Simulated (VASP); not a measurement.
Here is a VASP 6.6.1 calculation.

The input INCAR:

```
PREC = Accurate
ENCUT = 520
EDIFF = 1E-7
ISMEAR = -1
SIGMA = 0.05
LREAL = False
LASPH = True
NELM = 120
ALGO = Normal
ISIF = 2
LWAVE = False
LCHARG = False
ISPIN = 2
MAGMOM = 1 1 1 1 1 0 0
LORBIT = 11
LMAXMIX = 4
GGA = PE
IVDW = 12
```

The input KPOINTS:

```
Automatic mesh
0
Gamma
  12 12 1
```

POSCAR

```
Ni5C2
1.0
    2.4920000000      0.0000000000      0.0000000000
   -1.2460000000      2.1581353062      0.0000000000
    0.0000000000      0.0000000000     23.0860000000
Ni C
5 2
Direct
    0.0000000000      0.0000000000      0.2815559213
    0.3333333333      0.6666666667      0.3696612666
    0.6666666667      0.3333333333      0.4577666118
    0.0000000000      0.0000000000      0.5458719570
    0.3333333333      0.6666666667      0.6339773023
    0.3333333333      0.6666666667      0.7184440787
    0.6666666667      0.3333333333      0.7184440787
```

Potentials or basis: VASP PAW PBE potentials, release 64 (Ni, C).

Run with:

```console
$ cat potpaw_PBE.64/Ni/POTCAR potpaw_PBE.64/C/POTCAR > POTCAR
$ mpirun -np 1 vasp_std > vasp.out
```

Task: Estimate the dispersion energy per atom.

Result: -0.321 eV.

Task: Estimate the band gap on the k mesh.

Result: None (metal or under the smearing width).

Task: What does it give for the largest force?

Result: 1.099 eV/Å.

Task: Estimate the net moment.

Result: 2.96 μB per cell.

Forces in eV/Å, atoms in the order of the input:
```
Ni   0.000  0.000  0.265
Ni   0.000  0.000  0.000
Ni   0.000  0.000  0.017
Ni   0.000  0.000 -0.096
Ni   0.000  0.000 -1.099
C    0.000  0.000  0.871
C    0.000  0.000  0.043
```

The PBE+D3(BJ) single point behind this (7 atoms in its input) took 9.9 min of wall time on one MPI rank of Intel Xeon Platinum 8488C (Sapphire Rapids). The host was shared with other jobs.
